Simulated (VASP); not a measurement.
# Which face does Au expose?, part 3 of 4

How do surface energy, work function and relaxation of Au depend on the face?

VASP 6.6.1; PBEsol; plane waves and PAW (Au).

So far. Step 4 (Relaxing the slab, 7 atoms, face Au(111)): The run ended after 10 ionic steps, 0.003 eV below its first step, once the forces on the free atoms met EDIFFG = -0.03. Step 5 (Potential and states of the slab, 7 atoms, face Au(111)): The vacuum level lies 5.38 eV above the Fermi level at the upper face; both faces agree, as the slab has next to no dipole.

## Step 6: Relaxing the slab, 7 atoms, face Au(100)

INCAR reads:

```
SYSTEM = Au
PREC = Normal
ENCUT = 320
EDIFF = 1E-05
NELM = 120
ISMEAR = 1
SIGMA = 0.15
LREAL = .FALSE.
ALGO = Fast
GGA = PS
NBANDS = 47
LASPH = .TRUE.
LORBIT = 11
LWAVE = .FALSE.
LCHARG = .FALSE.
KPAR = 4
IBRION = 2
NSW = 40
ISIF = 2
EDIFFG = -0.03
POTIM = 0.4
MAXMIX = 40
```

POSCAR reads:

```
Au
1.0
    2.8863998458      0.0000000000      0.0000000000
    0.0000000000      2.8863998458      0.0000000000
    0.0000000000      0.0000000000     27.2459574252
Au
7
Direct
    0.0000000000      0.0000000000      0.2752701900
    0.5000000000      0.5000000000      0.3501801300
    0.0000000000      0.0000000000      0.4250900600
    0.5000000000      0.5000000000      0.5000000000
    0.0000000000      0.0000000000      0.5749099400
    0.5000000000      0.5000000000      0.6498198700
    0.0000000000      0.0000000000      0.7247298100
```

KPOINTS reads:

```
Automatic mesh
0
Gamma
10 10 1
0 0 0
```

The projector-augmented-wave data sets are Au (PBE family, release 64).

Launch:

```sh
$ mpirun -np 4 vasp_std
```

The program printed:

```text
[... set-up lines as in an earlier step ...]
 entering main loop
       N       E                     dE             d eps       ncg     rms          rms(c)
DAV:   1     0.400783428660E+03    0.40078E+03   -0.28326E+04  2006   0.989E+02
DAV:   2    -0.124305583668E+02   -0.41321E+03   -0.38679E+03  2281   0.252E+02
DAV:   3    -0.282195622167E+02   -0.15789E+02   -0.15365E+02  2245   0.474E+01
DAV:   4    -0.285372838546E+02   -0.31772E+00   -0.31723E+00  2324   0.688E+00
DAV:   5    -0.285451150659E+02   -0.78312E-02   -0.78295E-02  2284   0.106E+00    0.229E+01
RMM:   6    -0.265145743866E+02    0.20305E+01   -0.57267E+00  1974   0.118E+01    0.153E+01
RMM:   7    -0.274144101042E+02   -0.89984E+00   -0.27448E+00  1989   0.610E+00    0.686E+00
RMM:   8    -0.265814971022E+02    0.83291E+00   -0.18760E+00  1997   0.475E+00    0.435E+00
RMM:   9    -0.262880361082E+02    0.29346E+00   -0.18403E-01  1988   0.199E+00    0.894E-01
RMM:  10    -0.262618206434E+02    0.26215E-01   -0.25307E-02  1995   0.649E-01    0.304E-01
RMM:  11    -0.262608494682E+02    0.97118E-03   -0.34832E-03  2014   0.210E-01    0.167E-01
RMM:  12    -0.262609451249E+02   -0.95657E-04   -0.81241E-04  1996   0.123E-01    0.198E-02
RMM:  13    -0.262609522712E+02   -0.71463E-05   -0.13252E-04  1935   0.457E-02    0.162E-02
RMM:  14    -0.262609641176E+02   -0.11846E-04   -0.32850E-05  1325   0.224E-02    0.793E-03
RMM:  15    -0.262609706636E+02   -0.65460E-05   -0.71478E-06  1159   0.112E-02
   1 F= -.26260971E+02 E0= -.26261812E+02  d E =-.262610E+02
 curvature:   0.00 expect dE= 0.000E+00 dE for cont linesearch  0.000E+00
 trial: gam= 0.00000 g(F)=  0.163E-02 g(S)=  0.000E+00 ort = 0.000E+00 (trialstep = 0.100E+01)
 search vector abs. value=  0.163E-02
 bond charge predicted
       N       E                     dE             d eps       ncg     rms          rms(c)
DAV:   1    -0.262619200794E+02   -0.95596E-03   -0.41246E-01  2142   0.240E+00    0.104E-01
RMM:   2    -0.262622509925E+02   -0.33091E-03   -0.34204E-03  1988   0.334E-01    0.597E-02
RMM:   3    -0.262622797352E+02   -0.28743E-04   -0.52605E-04  2006   0.128E-01    0.494E-02
RMM:   4    -0.262622901525E+02   -0.10417E-04   -0.18702E-04  1963   0.638E-02    0.185E-02
RMM:   5    -0.262622769165E+02    0.13236E-04   -0.39290E-05  1491   0.306E-02    0.106E-02
RMM:   6    -0.262622843218E+02   -0.74053E-05   -0.89968E-06  1101   0.145E-02
   2 F= -.26262284E+02 E0= -.26262997E+02  d E =-.131366E-02
[...]
3 F= -.26263066E+02 E0= -.26263629E+02  d E =-.209493E-02
[...]
4 F= -.26263090E+02 E0= -.26263633E+02  d E =-.211886E-02
[...]
5 F= -.26263100E+02 E0= -.26263630E+02  d E =-.212964E-02
 curvature:  -2.13 expect dE=-0.412E-03 dE for cont linesearch -0.208E-06
 trial: gam= 0.11078 g(F)=  0.194E-03 g(S)=  0.000E+00 ort = 0.126E-04 (trialstep = 0.130E+01)
 search vector abs. value=  0.217E-03
 bond charge predicted
       N       E                     dE             d eps       ncg     rms          rms(c)
DAV:   1    -0.262632336952E+02   -0.13604E-03   -0.91746E-02  2002   0.114E+00    0.507E-02
RMM:   2    -0.262633160098E+02   -0.82315E-04   -0.76650E-04  1988   0.158E-01    0.369E-02
RMM:   3    -0.262633110170E+02    0.49928E-05   -0.11205E-04  1914   0.595E-02    0.187E-02
RMM:   4    -0.262633082956E+02    0.27214E-05   -0.30328E-05  1261   0.276E-02
   6 F= -.26263308E+02 E0= -.26263808E+02  d E =-.207989E-03
 trial-energy change:   -0.000208  1 .order   -0.000179   -0.000254   -0.000104
 step:   2.2050(harm=  2.2050)  dis= 0.00319  next Energy=   -26.263315 (dE=-0.215E-03)
 reached required accuracy - stopping structural energy minimisation
```

Run time: 1.8 min. Hardware: 4 MPI ranks of AMD EPYC 7R13 (Zen 3), shared host; peak memory 0.74 GiB; 6 min of CPU time.

From OUTCAR (step 6):

```text
   k-points           NKPTS =     21   k-points in BZ     NKDIM =     21   number of bands    NBANDS=     47

   ENCUT  =  320.0 eV  23.52 Ry    4.85 a.u.   4.21  4.21 39.74*2*pi/ulx,y,z

   NELECT =      77.0000    total number of electrons

 E-fermi :   2.3680

 k-point     1 :       0.0000    0.0000    0.0000
  band No.  band energies     occupation
    ...
     37       0.4869      2.00000
     38       0.5074      2.00000
     39       0.7100      2.00000
     40       0.7100      2.00000
     41       0.8645      2.00000
     42       2.7797     -0.00072
     43       3.6212     -0.00000
     44       7.2721      0.00000
     45       7.7166      0.00000
     46       8.4144      0.00000
    ...

  Total       -3.8895828     -3.8895828     -1.0215110      0.0000000     -0.0000000      0.0000000
  in kB      -27.4535525    -27.4535525     -7.2100546      0.0000000     -0.0000000      0.0000000
  external PRESSURE =     -20.7057199 kB  Pullay stress =       0.0000000 kB

 POSITION                                       TOTAL-FORCE (eV/Angst)
 -----------------------------------------------------------------------------------
      2.88640      2.88640      7.51211         0.000000      0.000000      0.014919
      1.44320      1.44320      9.53208        -0.000000     -0.000000      0.009996
      2.88640      0.00000     11.57967         0.000000     -0.000000     -0.010040
      1.44320      1.44320     13.62298         0.000000     -0.000000     -0.000000
      0.00000      2.88640     15.66629         0.000000      0.000000      0.010040
      1.44320      1.44320     17.71387         0.000000     -0.000000     -0.009996
      2.88640      2.88640     19.73385         0.000000      0.000000     -0.014919
 -----------------------------------------------------------------------------------
    total drift:                                0.000000      0.000000      0.000000

  FREE ENERGIE OF THE ION-ELECTRON SYSTEM (eV)
  ---------------------------------------------------
  free  energy   TOTEN  =       -26.2633082956 eV

  energy  without entropy=      -26.2648072617  energy(sigma->0) =      -26.26380795

[... 1 part as in an earlier step ...]

[... 15 further parts left out ...]
```

CONTCAR:

```
Au
   1.00000000000000
     2.8863998458000002    0.0000000000000000    0.0000000000000000
     0.0000000000000000    2.8863998458000002    0.0000000000000000
     0.0000000000000000    0.0000000000000000   27.2459574252000003
  Au
     7
Direct
     1.0000000000000000    1.0000000000000000    0.2757145471543475
     0.5000000000000000    0.5000000000000000    0.3498531474225926
     1.0000000000000000    0.0000000000000000    0.4250051272339755
     0.5000000000000000    0.5000000000000000    0.5000000000000000
     0.0000000000000000    1.0000000000000000    0.5749948727660245
     0.5000000000000000    0.5000000000000000    0.6501468525774073
     1.0000000000000000    1.0000000000000000    0.7242854528456525
```

The run keeps the 16 symmetry operations of its start, so it cannot find a distortion of lower symmetry.

Relaxation path:

```csv
step,energy less that of the first step (eV),largest force (eV/Å)
1,0.0000,0.1066
2,-0.0013,0.0693
3,-0.0021,0.0340
4,-0.0021,0.0356
5,-0.0021,0.0370
6,-0.0023,0.0149
```

The atoms that moved most (Å):

```
atom     dx     dy      dz  length
 Au7  0.000  0.000  -0.012   0.012
 Au1  0.000  0.000   0.012   0.012
 Au6  0.000  0.000   0.009   0.009
 Au2  0.000  0.000  -0.009   0.009
```

The relaxed structure:

```cif
data_structure
_symmetry_space_group_name_H-M 'P 1'
_symmetry_Int_Tables_number 1
_cell_length_a 2.8864
_cell_length_b 2.8864
_cell_length_c 27.2460
_cell_angle_alpha 90.000
_cell_angle_beta 90.000
_cell_angle_gamma 90.000
_cell_volume 226.99
loop_
_atom_site_label
_atom_site_type_symbol
_atom_site_fract_x
_atom_site_fract_y
_atom_site_fract_z
_atom_site_occupancy
Au1 Au 0.00000 0.00000 0.27571 1
Au2 Au 0.50000 0.50000 0.34985 1
Au3 Au 0.00000 0.00000 0.42501 1
Au4 Au 0.50000 0.50000 0.50000 1
Au5 Au 0.00000 0.00000 0.57499 1
Au6 Au 0.50000 0.50000 0.65015 1
Au7 Au 0.00000 0.00000 0.72429 1
```

Numbers from this step:

- electronic cycles: 34
- free energy (TOTEN): -26.26 eV
- energy at zero smearing: -26.26 eV
- Fermi energy: 2.368 eV

The run ended after 6 ionic steps, 0.002 eV below its first step, once the forces on the free atoms met EDIFFG = -0.03.

## Step 7: Potential and states of the slab, 7 atoms, face Au(100)

INCAR reads:

```
SYSTEM = Au
PREC = Normal
ENCUT = 320
EDIFF = 1E-06
NELM = 120
ISMEAR = 1
SIGMA = 0.15
LREAL = .FALSE.
ALGO = Fast
GGA = PS
NBANDS = 47
LASPH = .TRUE.
LORBIT = 11
LWAVE = .FALSE.
LCHARG = .TRUE.
KPAR = 4
IDIPOL = 3
LDIPOL = .TRUE.
DIPOL = 0.5 0.5 0.5
LVHAR = .TRUE.
LVACPOTAV = .TRUE.
NEDOS = 1500
```

POSCAR reads:

```
Au
1.0
    2.8863998458      0.0000000000      0.0000000000
    0.0000000000      2.8863998458      0.0000000000
    0.0000000000      0.0000000000     27.2459574252
Au
7
Direct
    0.0000000000      0.0000000000      0.2757145472
    0.5000000000      0.5000000000      0.3498531474
    0.0000000000      0.0000000000      0.4250051272
    0.5000000000      0.5000000000      0.5000000000
    0.0000000000      0.0000000000      0.5749948728
    0.5000000000      0.5000000000      0.6501468526
    0.0000000000      0.0000000000      0.7242854528
```

KPOINTS is that of step 6.

Launch:

```sh
$ mpirun -np 4 vasp_std
```

The program printed:

```text
[... set-up lines as in an earlier step ...]
 entering main loop
       N       E                     dE             d eps       ncg     rms          rms(c)
DAV:   1     0.401088582272E+03    0.40109E+03   -0.28330E+04  2006   0.989E+02
DAV:   2    -0.123930393579E+02   -0.41348E+03   -0.38691E+03  2281   0.253E+02
DAV:   3    -0.282186889381E+02   -0.15826E+02   -0.15402E+02  2245   0.474E+01
DAV:   4    -0.285381126455E+02   -0.31942E+00   -0.31894E+00  2347   0.690E+00
DAV:   5    -0.285458198727E+02   -0.77072E-02   -0.77059E-02  2292   0.105E+00    0.231E+01
RMM:   6    -0.265095029665E+02    0.20363E+01   -0.57019E+00  2081   0.118E+01    0.154E+01
RMM:   7    -0.273694376586E+02   -0.85993E+00   -0.26821E+00  2194   0.607E+00    0.679E+00
RMM:   8    -0.265883207512E+02    0.78112E+00   -0.18774E+00  2267   0.471E+00    0.433E+00
RMM:   9    -0.262907006462E+02    0.29762E+00   -0.18369E-01  2105   0.198E+00    0.905E-01
RMM:  10    -0.262638487747E+02    0.26852E-01   -0.27359E-02  2153   0.662E-01    0.293E-01
RMM:  11    -0.262631927158E+02    0.65606E-03   -0.33521E-03  2208   0.206E-01    0.166E-01
RMM:  12    -0.262632687442E+02   -0.76028E-04   -0.77487E-04  2210   0.118E-01    0.287E-02
RMM:  13    -0.262632834278E+02   -0.14684E-04   -0.16882E-04  2278   0.476E-02    0.149E-02
RMM:  14    -0.262632974598E+02   -0.14032E-04   -0.38095E-05  2230   0.237E-02    0.879E-03
RMM:  15    -0.262633050089E+02   -0.75491E-05   -0.91847E-06  2028   0.120E-02    0.443E-03
RMM:  16    -0.262633073077E+02   -0.22988E-05   -0.31213E-06  1487   0.602E-03    0.194E-03
RMM:  17    -0.262633091887E+02   -0.18810E-05   -0.98687E-07  1317   0.373E-03    0.108E-03
RMM:  18    -0.262633098927E+02   -0.70404E-06   -0.19630E-07  1061   0.186E-03
 [... a notice as in an earlier step ...]

   1 F= -.26263310E+02 E0= -.26263807E+02  d E =0.149233E-02
```

It took 51 s on 4 MPI ranks; peak memory 0.69 GiB; 2.8 min of CPU time.

OUTCAR, selected parts (step 7):

```text
   NELECT =      77.0000    total number of electrons

 dipolmoment           0.000000      0.000000     -0.000000 electrons x Angstroem

 E-fermi :   2.3694

 k-point     1 :       0.0000    0.0000    0.0000
  band No.  band energies     occupation
    ...
     37       0.4884      2.00000
     38       0.5088      2.00000
     39       0.7115      2.00000
     40       0.7115      2.00000
     41       0.8660      2.00000
     42       2.7811     -0.00073
     43       3.6226     -0.00000
     44       7.3188      0.00000
     45       7.7240      0.00000
     46       8.4798      0.00000
    ...

  Total       -3.8798478     -3.8798478     -1.0143763      0.0000000     -0.0000000     -0.0000000
  in kB      -27.3848406    -27.3848406     -7.1596965      0.0000000     -0.0000000     -0.0000000
  external PRESSURE =     -20.6431259 kB  Pullay stress =       0.0000000 kB

 POSITION                                       TOTAL-FORCE (eV/Angst)
 -----------------------------------------------------------------------------------
      0.00000      0.00000      7.51211        -0.000000      0.000000      0.020743
      1.44320      1.44320      9.53208        -0.000000      0.000000      0.014920
      0.00000      0.00000     11.57967        -0.000000     -0.000000     -0.018261
      1.44320      1.44320     13.62298        -0.000000      0.000000      0.000000
      0.00000      0.00000     15.66629         0.000000     -0.000000      0.018261
      1.44320      1.44320     17.71387         0.000000     -0.000000     -0.014920
      0.00000      0.00000     19.73385         0.000000      0.000000     -0.020743
 -----------------------------------------------------------------------------------
    total drift:                                0.000000      0.000000     -0.000000

  FREE ENERGIE OF THE ION-ELECTRON SYSTEM (eV)
  ---------------------------------------------------
  free  energy   TOTEN  =       -26.2633098927 eV

  energy  without entropy=      -26.2648022244  energy(sigma->0) =      -26.26380734

 vacuum level on the upper side and lower side of the slab         7.565         7.565

[... 8 parts as in an earlier step ...]

[... 9 further parts left out ...]
```

This step gave:

| Item | Value |
| --- | --- |
| electronic cycles | 18 |
| Fermi energy | 2.369 eV |
| vacuum levels | 7.565, 7.565 eV |
| work functions of the upper and lower face | 5.196, 5.196 eV |

The planar average of the electrostatic potential oscillates, so the rows of the table below give means over windows of 2.04 Å about each position, cut where the curve ends. Its maxima inside the range that stand out by 2 % of the span (Å: eV): 8.5: -1.36, 10.6: -1.17, 12.6: -1.22, 14.6: -1.22, 16.7: -1.17, 18.7: -1.36. Its minima: 7.5: -15.8, 9.5: -16.2, 11.6: -16.2, 13.6: -16.2, 15.7: -16.2, 17.7: -16.2, 19.8: -15.8.

Zero at the Fermi level. Planar average of the electrostatic potential against height; means over each step:

| height (Å) | planar average of the electrostatic potential (eV) |
| --- | --- |
| 1.02 | 5.20 |
| 3.06 | 5.20 |
| 5.10 | 5.01 |
| 7.14 | -7.42 |
| 9.18 | -9.35 |
| 11.22 | -9.25 |
| 13.26 | -9.28 |
| 15.30 | -9.27 |
| 17.34 | -9.27 |
| 19.38 | -9.00 |
| 21.42 | 3.52 |
| 23.46 | 5.20 |
| 25.50 | 5.20 |

Density of states in the PAW spheres, an atom over height of the layer and energy from the Fermi level.

Ten even steps from '0' (0.05 states/eV) to '9' (2.77 states/eV), each cell a mean:
```
0000000
0000000
0000000
0000000
1000001
3222223
8887888
9756579
9555559
9576759
8456548
7555557
7887887
4677764
4566654
3534353
2634362
2654562
0344430
0122210
0000000
0000000
```
Columns: height of the layer (Å) from 7.5 to 19.7; rows upwards: energy from the Fermi level (eV) from -7.9 to 0.5.

Valence density in the ca plane at fractional y = 0.000, with atoms of Au within 0.2 Å of it. It is the smooth field of the valence electrons, not physical close to the nuclei.

Values in e/Å³, 5 rows by 16 columns, each cell a mean:
```
0.2 0.2 1.8 2.4 0.3 0.2 1.6 2.5 0.3 0.2 1.5 2.6 0.3 0.0 0.0 0.0
0.2 0.2 0.5 0.7 0.2 0.2 0.5 0.7 0.2 0.2 0.5 0.7 0.1 0.0 0.0 0.0
0.2 0.2 0.2 0.3 0.2 0.2 0.2 0.3 0.2 0.2 0.2 0.3 0.1 0.0 0.0 0.0
0.2 0.2 0.9 1.1 0.2 0.2 0.8 1.2 0.2 0.2 0.7 1.2 0.1 0.0 0.0 0.0
0.3 0.2 2.2 2.9 0.3 0.2 2.0 3.1 0.3 0.2 1.8 3.2 0.3 0.0 0.0 0.0
```
Columns run along c (16.0 Å, from fractional 0.32 to 0.91 of the cell), rows up along a (2.9 Å). Atoms in or near the plane, at fractional coordinates: Au at (0.43, 0.00), Au at (0.57, 0.00), Au at (0.72, 0.00).

The map of layer states is cut here 0.5 eV above the Fermi level, so it leaves out the states above that.

The vacuum level lies 5.20 eV above the Fermi level at the upper face; both faces agree, as the slab has next to no dipole.

The program found no field-free point at its default tolerance, but its printed level agrees with the flat part of the planar average.

On this mesh the fine structure of the density of states is sampling noise, and high empty states may be cut by the number of bands.

(Continued in part 4 of 4.)

[Lines on the potential files, build, host, timing and source positions are cut from VASP's logs without a mark.]

[Logs are printed without paths, hosts, clocks, repeated set-up lines and the standing remarks that a program may print on its own settings, such as how far it seeks lower states.]

[Hosts, paths, dates, database ids (printed as entryN), source tags and the programs' standing remarks are cut or masked in the printed files.]

[Runs that stopped without an error message from VASP are left out.]

[In band tables of VASP the shares of atoms and orbitals are scaled to a sum of 1 inside the atoms' spheres.]
